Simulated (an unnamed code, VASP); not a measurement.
**NbB2 (NbB2 strained to the junction's net): VASP beside the unnamed code**

Wanted: the spread between two codes on one cell, functional and k mesh. The structure shown is the end of the unnamed-code relaxation below.

Program: the unnamed code. Level of theory: plane waves, with VASP 6.6.1 beside it; PBE. Results are calculated unless marked as measured.

## 1. The starting structure

The structure is hexagonal, space group P6/mmm (No. 191). The conventional cell has a = 3.111 Å, b = 3.111 Å, c = 3.329 Å, α = 90.00°, β = 90.00°, γ = 120.00°. Nearest to Nb lie 12 B at 2.45 Å. Nearest to B lie 3 B at 1.80 Å and 6 Nb at 2.45 Å. Farther neighbours are not listed.

## 2. The unnamed code: relaxation, PBE

The unnamed code runs on its default PAW (the set named soft_2) files.

This run makes the geometry at which the two programs are then compared.

input.yaml

```yaml
crystal:
  lattice:
    - [3.111, 0.0, 0.0]
    - [-1.5555, 2.6942050312, 0.0]
    - [0.0, 0.0, 3.3192527331]
  atoms:
    - { symbol: Nb, position: [0.0, 0.0, 0.0] }
    - { symbol: B, position: [0.3333333333, 0.6666666667, 0.5] }
    - { symbol: B, position: [0.6666666667, 0.3333333333, 0.5] }
kpoints:
  mp_grid: { grid: [12, 12, 9] }
scf:
  occupations: { method: fermi_dirac, width: 0.1 }
  max_iter: 150
hamiltonian:
  xc: pbe
relax:
  f_tol: 0.01
  max_steps: 40
  cell: { fix: [a, b, angles] }
```

Command:

```bash
$ dft run input.yaml --threads 4 --pin off --max-ram 12288MiB --backend cpu --events-out ev --progress --plain --runs-dir out
```

Numbers of over 12 decimals in the logs are rounded to 6 here.

What it wrote:

```text
Engine: dft, aarch64-unknown-linux-gnu
Pseudopotentials: kind: paw
Pseudopotential: Nb, paw, valence charge 13, recommended cutoff 420 eV (normal), Nb.paw
Pseudopotential: B, paw, valence charge 3, recommended cutoff 420 eV (normal), B.paw
Functional definition: PBE
  parameter kappa = 0.804
  parameter beta = 0.066725
  exchange = pbe_x(kappa = kappa, mu = beta*pi^2/3)
  correlation = pbe_c(beta = beta)
Crystal: 3 atoms, lattice volume = 27.821 Å³
Basis set: ecut = 420 eV, 551 PW (Γ), exchange–correlation on 48×48×48 points (8 copies of the dense FFT grid, shifted against one another)
Bands: 14, of which v1, the nominal top of the filled ones, is band 10 counted from 1 (9 counted from 0)
Symmetry: 24 space group operations
Space group: P6/mmm (ITA 191), of the structure as read, at distance tolerance 3.0e-5 Å
k-points: 95 of 1296
Non-local potential: Nb, projectors of the file, l = 0: 3, l = 1: 2, l = 2: 2, l = 3: 1
Non-local potential: B, projectors of the file, l = 0: 2, l = 1: 2, l = 2: 1
PAW form: soft (Blöchl's): semilocal exchange-correlation on the pseudo side does not see the compensation charge
PAW one-centre angular grid: Nb, 590 points (default); XC on 64 Gauss nodes
PAW one-centre angular grid: B, 110 points (default); XC on 64 Gauss nodes
Initial density: superposition of atomic densities (neutral atoms: chi_scale 0, normalization atom), corrected by the library's trained network
Initial wavefunctions: pseudopotential atomic-orbital guess
Functional: x = pbe(κ = 0.804, μ = 0.219515), c = pbe(β = 0.066725)
SCF iter   1: F=—  HF=-4866.324123 eV  |F-HF|=—  |Δ(HF+E_count)|=         —  Δρ=1.37e-3  dr2=2.80e-4  ethr=1.77e-3  ⟨swp⟩=5.1  Hψ=7079  notcnv=0
preconditioner: auto → none  [metal: Δε(μ)=0.013 eV  Ē_g=9.302 eV  σ=0.100 eV  W_gap=0.03  n_scr=8 (ndim 8)  ℏωp=23.3 eV  f_vac=0.000  D(μ)=1.06/eV (n_scr^D=8)  sad-step TF]
SCF iter   2: F=—  HF=-4866.323902 eV  |F-HF|=—  |Δ(HF+E_count)|=   2.22e-4  Δρ=7.99e-4  dr2=1.23e-4  ethr=1.47e-6  ⟨swp⟩=2.0  Hψ=2456  notcnv=0
SCF iter   3: F=—  HF=-4866.323910 eV  |F-HF|=—  |Δ(HF+E_count)|=   8.89e-6  Δρ=2.66e-4  dr2=1.20e-5  ethr=6.48e-7  ⟨swp⟩=2.0  Hψ=2145  notcnv=0
SCF iter   4: F=—  HF=-4866.323907 eV  |F-HF|=—  |Δ(HF+E_count)|=   3.16e-6  Δρ=8.79e-5  dr2=1.02e-6  ethr=6.30e-8  ⟨swp⟩=2.1  Hψ=2150  notcnv=0
SCF iter   5: F=—  HF=-4866.323907 eV  |F-HF|=—  |Δ(HF+E_count)|=   3.52e-7  Δρ=2.63e-5  dr2=1.14e-7  ethr=5.37e-9  ⟨swp⟩=2.0  Hψ=2239  notcnv=0
SCF iter   6: F=-4866.323907 eV  HF=-4866.323907 eV  |F-HF|=5.56e-9  |Δ(HF+E_count)|=   4.89e-8  Δρ=7.76e-6  dr2=8.01e-9  ethr=5.26e-10  ⟨swp⟩=4.0  Hψ=3891  notcnv=0
SCF 1 converged in 6 iterations: F = -4866.323907 eV  dr2 = 8.01e-9
  greatest PAW one-centre occupation: 0.998 electrons in one spin orbital (limit 2), on the Nb atom at site 0 (counted from 0), in its partial waves of l = 0
relax step   1: F+E_penalty+E_count = -4866.32390691 eV  Δ(F+E_penalty+E_count) = +0.000e0 eV  max|allowed force component| = 1.295e-16 eV/Å  Δτ_max = 0.0000 Å  P = +0.304 GPa  Ω = 27.821 Å³  fix = [a, b, alpha, beta, gamma]  reactions: a -0.185, b -0.185 GPa  (6 SCF iters, dr2 threshold 1.00e-7 eV, accepted)
[...]
relax step   2: F+E_penalty+E_count = -4866.32406278 eV  Δ(F+E_penalty+E_count) = -1.559e-4 eV  max|allowed force component| = 1.480e-16 eV/Å  Δτ_max = 0.0000 Å  P = -0.732 GPa  Ω = 27.928 Å³  energy of the carried Pulay correction = -1.330e-4 eV  fix = [a, b, alpha, beta, gamma]  reactions: a -0.892, b -0.892 GPa  (6 SCF iters, dr2 threshold 3.00e-7 eV, accepted)
[...]
relax step   3: F+E_penalty+E_count = -4866.32412872 eV  Δ(F+E_penalty+E_count) = -6.594e-5 eV  max|allowed force component| = 4.934e-17 eV/Å  Δτ_max = 0.0000 Å  P = -0.482 GPa  Ω = 27.902 Å³  energy of the carried Pulay correction = -1.007e-4 eV  fix = [a, b, alpha, beta, gamma]  reactions: a -0.722, b -0.722 GPa  (6 SCF iters, dr2 threshold 3.00e-7 eV, accepted)
[...]
relax step   4: F+E_penalty+E_count = -4866.32423726 eV  Δ(F+E_penalty+E_count) = -1.085e-4 eV  max|allowed force component| = 1.665e-16 eV/Å  Δτ_max = 0.0000 Å  P = -0.477 GPa  Ω = 27.902 Å³  fix = [a, b, alpha, beta, gamma]  reactions: a -0.719, b -0.719 GPa  stress off target by 5.75e-3 GPa on what of the cell is left free  SCF on the basis re-selected at this cell (its energy is not comparable with the rows above)  (7 SCF iters)
basis re-selected at this cell: Δ(F+E_penalty+E_count) = -1.085e-4 eV, ΔP = +0.005 GPa vs the last step (what re-selecting the basis moved, of the pressure what is left beyond the Pulay correction that the steps carried, after the strain that the cell walked since its last selection, with what the two solves' SCF thresholds leave and, on support functions, any second-order correction that the steps lacked; it is no m [...]
SCF converged after 7 iterations
Free energy (F): -4866.324237 eV
Harris-Foulkes:  -4866.324237 eV  (|F-HF|=9.09e-13)
Internal energy: -4866.290471 eV  (E = F + TS)
E sigma→0 (E₀):  -4866.307354 eV
Entropy (-TS):   -0.033766 eV (-11.255 meV/atom)
Fermi energy:    18.304465 eV
--- Per-component energies (eV) ---
  E_band       = -21.924027
  E_kinetic    = 496.798725
  E_local      = -712.749635  (includes V_loc(G=0)·N_el)
  E_nonlocal   = 140.492832
  E_hartree    = 229.353920
  E_xc         = -242.422850
  E_vxc        = -292.828804  (∫ρ·V_xc dr)
  E_paw        = -3230.283666  (= ΣΔE_a)
  E_vpaw       = -112.344988  (= ΣTr[D̂ρ^β])
  E_aug_tail   = 0.000003  (compensation charges beyond the density's cutoff)
  E_ewald      = -1547.479800
  E_smearing   = -0.033766  (= −TS)
  E_closure    = -0.000000  (closes the sum)
  Σ components = -4866.324237   (vs F -4866.324237, Δ=0.00e0)
--- Forces (eV/Å), atoms counted from 1 ---
  atom   1  Nb    -0.00000000     0.00000000     0.00000000
  atom   2  B      0.00000000    -0.00000000     0.00000000
  atom   3  B      0.00000000     0.00000000     0.00000000
  max |Σ_I F_I| component: 5.55e-17 eV/Å
--- Stress (GPa, compression-positive) ---
       -0.718695      -0.000000       0.000000
       -0.000000      -0.718695       0.000000
        0.000000       0.000000       0.005752
  P = ⅓ Tr σ = -0.4772 GPa (-4.772 kbar)
--- Relaxed structure (3 steps of the walk, 3 accepted, 1 SCFs on fresh bases) ---
  F+E_penalty+E_count = -4866.32423726 eV   max|allowed force component| = 1.665e-16 eV/Å   (the final SCF, on the basis selected at the relaxed cell)
  cell:  # Å, volume = 27.9019 Å³
    - [3.111000, 0, 0.0]
    - [-1.555500, 2.694205, 0.0]
    - [0.0, 0.0, 3.328915]
  atoms:
    - { symbol: Nb, position: [0, 0, 0.0] }
    - { symbol: B, position: [0.333333, 0.666667, 0.500000] }
    - { symbol: B, position: [0.666667, 0.333333, 0.500000] }
```

Run time: 3.4 s. Hardware: 4 threads of Arm Neoverse V1, shared host; peak memory 0.41 GiB.

## 3. VASP: single point, PBE

The same cell, functional, mesh and smearing now go to VASP, with its own data sets.

Lines of VASP's logs that name or quote its potential files are left out.

INCAR

```
SYSTEM = NbB2
ALGO = Normal
EDIFF = 1E-6
ENCUT = 520
GGA = PE
ISIF = 2
ISMEAR = -1
LASPH = .TRUE.
LCHARG = .FALSE.
LREAL = .FALSE.
LWAVE = .FALSE.
NBANDS = 16
NELM = 60
PREC = Accurate
SIGMA = 0.1
```

POSCAR

```
NbB2
1.0
    3.1110000000      0.0000000000      0.0000000000
   -1.5555000000      2.6942050312      0.0000000000
    0.0000000000      0.0000000000      3.3289154496
Nb B
1 2
Direct
    0.0000000000      0.0000000000      0.0000000000
    0.3333333333      0.6666666667      0.5000000000
    0.6666666667      0.3333333333      0.5000000000
```

KPOINTS

```
k-points
0
G
  12 12 9
  0 0 0
```

Potentials, in the order of the species: Nb_sv and B (PBE family, release 64).

Command:

```bash
$ mpirun -np 1 vasp_std > vasp.out
```

What it wrote:

```text
[banner, memory and clock lines left out]
POSCAR found type information on POSCAR NbB
 POSCAR found :  2 types and       3 ions
 LDA part: xc-table for (Slater+PW92), standard interpolation
 POSCAR, INCAR and KPOINTS ok, starting setup
 FFT: planning ... GRIDC
 FFT: planning ... GRID_SOFT
 FFT: planning ... GRID
 WAVECAR not read
 entering main loop
N       E                     dE             d eps       ncg     rms          rms(c)
DAV:   1     0.137300779379E+03    0.13730E+03   -0.99248E+03  3040   0.117E+03
DAV:   2    -0.231804983607E+02   -0.16048E+03   -0.15573E+03  3800   0.391E+02
DAV:   3    -0.289808288468E+02   -0.58003E+01   -0.57015E+01  4888   0.650E+01
DAV:   4    -0.291874485044E+02   -0.20662E+00   -0.20642E+00  3864   0.109E+01
DAV:   5    -0.291939469132E+02   -0.64984E-02   -0.64974E-02  4984   0.171E+00    0.116E+01
DAV:   6    -0.258190870553E+02    0.33749E+01   -0.13099E+01  4864   0.265E+01    0.276E+00
DAV:   7    -0.258449150879E+02   -0.25828E-01   -0.49654E-01  3680   0.603E+00    0.191E+00
DAV:   8    -0.258452901928E+02   -0.37510E-03   -0.53957E-02  5240   0.200E+00    0.268E-01
DAV:   9    -0.258447115279E+02    0.57866E-03   -0.67866E-03  4544   0.725E-01    0.133E-01
DAV:  10    -0.258446586787E+02    0.52849E-04   -0.48843E-04  4000   0.210E-01    0.443E-02
DAV:  11    -0.258446627261E+02   -0.40474E-05   -0.42052E-05  4392   0.688E-02    0.169E-02
DAV:  12    -0.258446625801E+02    0.14603E-06   -0.57491E-06  3976   0.194E-02
   1 F= -.25844663E+02 E0= -.25827782E+02  d E =-.337621E-01
```

OUTCAR, selected parts (step 3):

```text
 ion  position               nearest neighbor table
   1  0.000  0.000  0.000-   2 2.45   3 2.45   2 2.45   3 2.45   3 2.45   3 2.45   2 2.45   2 2.45
                             3 2.45   3 2.45   2 2.45   2 2.45
   2  0.333  0.667  0.500-   3 1.80   3 1.80   3 1.80   1 2.45   1 2.45   1 2.45   1 2.45   1 2.45
                             1 2.45
   3  0.667  0.333  0.500-   2 1.80   2 1.80   2 1.80   1 2.45   1 2.45   1 2.45   1 2.45   1 2.45
                             1 2.45

----------------------------------------------------------------------------------------

  volume of cell :      27.9019

  direct lattice vectors                    reciprocal lattice vectors
     3.111000000  0.000000000  0.000000000     0.321440051  0.185583500  0.000000000
    -1.555500000  2.694205031  0.000000000     0.000000000  0.371167000  0.000000000
     0.000000000  0.000000000  3.328915450     0.000000000  0.000000000  0.300398137

 Following reciprocal coordinates:
            Coordinates               Weight
  0.000000  0.000000  0.000000      1.000000
  0.083333  0.000000  0.000000      6.000000
  0.166667  0.000000  0.000000      6.000000
  0.250000  0.000000  0.000000      6.000000
  0.333333 -0.000000  0.000000      6.000000
  0.416667  0.000000  0.000000      6.000000
  0.500000  0.000000  0.000000      3.000000
  0.083333  0.083333  0.000000      6.000000
  0.166667  0.083333  0.000000     12.000000
  0.250000  0.083333  0.000000     12.000000
  0.333333  0.083333  0.000000     12.000000
  0.416667  0.083333  0.000000     12.000000
  0.166667  0.166667  0.000000      6.000000
  0.250000  0.166667  0.000000     12.000000
  0.333333  0.166667  0.000000     12.000000
  0.416667  0.166667  0.000000      6.000000
  0.250000  0.250000  0.000000      6.000000
  0.333333  0.250000  0.000000     12.000000
  0.333333  0.333333  0.000000      2.000000
  0.000000  0.000000  0.111111      2.000000
  0.083333  0.000000  0.111111     12.000000
[...]
10      11.8164      1.99517
     11      14.3452      0.00000
     12      15.2704      0.00000
     13      15.3781      0.00000
     14      18.8672      0.00000
     15      20.0846      0.00000
     16      20.7878      0.00000

 k-point    13 :       0.1667    0.1667    0.0000
  band No.  band energies     occupation
      1     -43.3187      2.00000
      2     -19.5291      2.00000
      3     -19.4634      2.00000
      4     -19.2488      2.00000
      5      -0.2551      2.00000
      6       5.5675      2.00000
      7       7.2267      2.00000
      8       7.9099      2.00000
      9       9.5691      2.00000
     10      12.1781      1.83442
     11      12.6122      0.25220
     12      14.7355      0.00000
     13      16.5446      0.00000
     14      18.0431      0.00000
     15      19.1037      0.00000
     16      20.2623      0.00000

 k-point    14 :       0.2500    0.1667    0.0000
  band No.  band energies     occupation
      1     -43.3002      2.00000
      2     -19.6490      2.00000
      3     -19.4365      2.00000
      4     -19.3181      2.00000
      5       0.5590      2.00000
      6       4.7096      2.00000
      7       6.5248      2.00000
      8       7.7172      2.00000
      9      10.1126      2.00000
     10      11.3688      1.99994
     11      12.4258      0.96439
     12      15.3607      0.00000
     13      17.0727      0.00000
     14      18.6859      0.00000
     15      19.2997      0.00000
     16      21.3751      0.00000

 k-point    15 :       0.3333    0.1667    0.0000
  band No.  band energies     occupation
      1     -43.2867      2.00000
      2     -19.7330      2.00000
      3     -19.4167      2.00000
      4     -19.3708      2.00000
      5       1.5175      2.00000
      6       3.7007      2.00000
      7       6.0722      2.00000
      8       7.6406      2.00000
      9      10.2513      2.00000
     10      10.7720      2.00000
     11      13.0425      0.00390
     12      15.3376      0.00000
     13      16.9763      0.00000
     14      19.6936      0.00000
     15      19.9811      0.00000
     16      21.2821      0.00000

 [... further k-points ...]

------------------------ aborting loop because EDIFF is reached ----------------------------------------

  FORCE on cell =-STRESS in cart. coord.  units (eV):
  Direction    XX          YY          ZZ          XY          YZ          ZX
  --------------------------------------------------------------------------------------
  augment    21.47167    21.47168    20.82288     0.00000     0.00000     0.00000
  -------------------------------------------------------------------------------------
  Total       -0.1762977     -0.1762977     -0.0781637     -0.0000000      0.0000000      0.0000000
  in kB      -10.1233399    -10.1233399     -4.4883018     -0.0000000      0.0000000      0.0000000
  external PRESSURE =      -8.2449939 kB  Pullay stress =       0.0000000 kB

 VOLUME and BASIS-vectors are now :
 -----------------------------------------------------------------------------
  energy-cutoff  :      520.00
  volume of cell :       27.90
      direct lattice vectors                 reciprocal lattice vectors
     3.111000000  0.000000000  0.000000000     0.321440051  0.185583500  0.000000000
    -1.555500000  2.694205031  0.000000000     0.000000000  0.371167000  0.000000000
     0.000000000  0.000000000  3.328915450     0.000000000  0.000000000  0.300398137

 POSITION                                       TOTAL-FORCE (eV/Angst)
 -----------------------------------------------------------------------------------
      0.00000      0.00000      0.00000        -0.000000      0.000000      0.000000
     -0.00000      1.79614      1.66446         0.000000      0.000000      0.000000
      1.55550      0.89807      1.66446        -0.000000      0.000000     -0.000000
 -----------------------------------------------------------------------------------
    total drift:                               -0.000000      0.000000     -0.000000

  FREE ENERGIE OF THE ION-ELECTRON SYSTEM (eV)
  ---------------------------------------------------
  free  energy   TOTEN  =       -25.8446625801 eV

  energy  without entropy=      -25.8109004952  energy(sigma->0) =      -25.82778154

[... 9 further parts left out ...]
```

The run ends at a pressure of -0.82 GPa.

## 4. Differences

Known differences besides the potentials themselves: the cutoff is 420 eV in the unnamed code and 520 eV in VASP; the unnamed code's pressure holds a Pulay correction, VASP's none. Total energies have different zeros and are not compared.

Both answers:

```csv
quantity,unnamed code,VASP,difference
pressure (GPa),-0.48,-0.82,+0.35
```

## 5. Results

```yaml
difference_in_pressure_single_point_pbe: 0.35 GPa
```

What this shows: The difference in pressure is 0.35 GPa (single point, PBE), within the 1 GPa picked in this series as the mark of a large difference. 1 further pair of this series is not shown here. Such differences can come from data sets, numerical settings and the points named under the comparisons, not from the functional's error against experiment.

[Lines on the potential files, build, host, timing and source positions are cut from VASP's logs without a mark.]

[Logs are printed without paths, hosts, clocks, repeated set-up lines and the standing remarks that a program may print on its own settings, such as how far it seeks lower states.]

[Hosts, paths, dates, database ids (printed as entryN), source tags and the programs' standing remarks are cut or masked in the printed files.]

[VASP runs that did not converge can be left out without a line of their own.]
